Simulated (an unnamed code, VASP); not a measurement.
## YSi3O6 in VASP and in the unnamed code

INCAR

```
SYSTEM = YSi3O6
PREC = Accurate
ENCUT = 520
EDIFF = 1E-7
ISMEAR = -1
SIGMA = 0.0424
LREAL = .FALSE.
LASPH = .TRUE.
NELM = 80
ALGO = Fast
ISIF = 2
LWAVE = .FALSE.
LCHARG = .FALSE.
GGA = PE
NBANDS = 40
```

File KPOINTS:

```
regular mesh
0
G
  4 4 3
  0 0 0
```

POSCAR

```
YSi3O6
1.0
    3.8551970000      2.7050310000      0.0000000000
    3.8551970000     -2.7050310000      0.0000000000
    1.8986900000      0.0000000000     -6.7911830000
Si Y O
3 1 6
Direct
    0.7090000000      0.2910000000      0.5000000000
    0.3080000000      0.1960000000      0.3060000000
    0.8040000000      0.6920000000      0.6940000000
    0.0000000000      0.0000000000      0.0000000000
    0.3950000000      0.3130000000      0.4510000000
    0.6870000000      0.6050000000      0.5490000000
    0.4980000000      0.0860000000      0.1240000000
    0.9140000000      0.5020000000      0.8760000000
    0.7930000000      0.0230000000      0.6840000000
    0.9770000000      0.2070000000      0.3160000000
```

Input for the unnamed code:

```yaml
crystal:
  lattice:
    - [3.855197, 2.705031, 0.0]
    - [3.855197, -2.705031, 0.0]
    - [1.89869, 0.0, -6.791183]
  atoms:
    - { symbol: Si, position: [0.709, 0.291, 0.5] }
    - { symbol: Si, position: [0.308, 0.196, 0.306] }
    - { symbol: Si, position: [0.804, 0.692, 0.694] }
    - { symbol: "Y", position: [0.0, 0.0, 0.0] }
    - { symbol: O, position: [0.395, 0.313, 0.451] }
    - { symbol: O, position: [0.687, 0.605, 0.549] }
    - { symbol: O, position: [0.498, 0.086, 0.124] }
    - { symbol: O, position: [0.914, 0.502, 0.876] }
    - { symbol: O, position: [0.793, 0.023, 0.684] }
    - { symbol: O, position: [0.977, 0.207, 0.316] }
  symmetry: { tolerance: 0.0003 }
kpoints:
  mp_grid: { grid: [4, 4, 3], shift: [0, 0, 0] }
magnetization:
  spin_polarized: false
scf:
  occupations: { method: fermi_dirac, width: 0.0424 }
hamiltonian:
  pseudopotentials: { kind: paw }
  xc: pbe
basis:
  ecutwfc: 420
  xc_grid: 1
output:
  forces: true
  stress: true
  eigenvalues: true
accuracy: high
```

The cell was built by a generator and needn't be a form met in nature.

Alike in both runs: task single point; functional PBE; k mesh 4 × 4 × 3; occupations fermi-dirac, width 0.0424 eV; no spin polarisation.

|  | VASP | unnamed code |
| --- | --- | --- |
| version | VASP 6.6.1 | unnamed code |
| potentials or method | VASP PAW PBE potentials, release 64 (Si, Y_sv, O) | PAW plane waves |
| plane-wave cutoff (eV) | 520 | 420 |
| valence electrons in the cell | 59 | 59 |

|  | VASP | unnamed code | unnamed code less VASP |
| --- | --- | --- | --- |
| gap on the k mesh at the Fermi level (eV) | none | none | - |
| rms of the force components (eV/Å) | 2.968 | 2.969 | +0.0005 |

Atom by atom the forces differ by 0.044 eV/Å (rms over components). A gap of «none» marks a metal or a gap that the smearing closes.

Caveats: an odd number of electrons without spin polarisation forces a metal; a magnetic or distorted state may lie lower.
